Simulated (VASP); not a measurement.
```
AlB2
1.0
    1.48993    -2.58063     0.00000
    1.48993     2.58063     0.00000
    0.00000     0.00000     3.24251
Al B
1 2
Cartesian
  0.00000   0.00000   0.00000
  1.48993   0.86021   1.62126
  1.48993  -0.86021   1.62126
```

The numbers are results of PBE GGA with D3 dispersion (Becke-Johnson damping), VASP's PBE PAW potentials (set 64) (plane waves; VASP), not measurements. Numerical set-up: 520 eV cut-off, Gaussian smearing of 0.050 eV, potentials Al B.

Task: Give the energies of bands 2 to 7 at the high-symmetry points, in eV from the Fermi level.

Result: 
```
band      Γ       M       K       A      L      H
----  -----  ------  ------  ------  -----  -----
2     -5.39  -11.39  -10.20  -11.62  -9.79  -8.56
3     -1.74   -4.85   -9.62   -1.07  -7.16  -8.38
4     -1.74   -1.58    0.15   -1.07  -5.26  -5.44
5     -0.73    0.96    0.15    4.44  -4.15  -5.44
6      3.32    1.24    4.19    4.44   3.71  -1.65
7      3.32    3.30    4.19    6.42   4.78   9.01
```

It has no gap at this level: it comes out as a metal or semimetal.

The compound is AlB2 in the AlB2 type structure. It was relaxed first. The electron count is odd and the run is not spin-polarised, which forces a metal.
